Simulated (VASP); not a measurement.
Computed with r2SCAN meta-GGA, VASP's PBE PAW potentials (set 64) (plane waves; VASP). Each cell was relaxed at this level, without spin-orbit coupling.

Which of these comes out without a gap?
A. AgBr, Fm-3m (225)
B. ZnTe, F-43m (216)
C. BaF2, Fm-3m (225)
D. RuO2, P4_2/mnm (136)

D, RuO2, P4_2/mnm (136). The others have gaps of 1.81 eV (ZnTe, F-43m (216)), 1.24 eV (AgBr, Fm-3m (225)), 7.27 eV (BaF2, Fm-3m (225)).
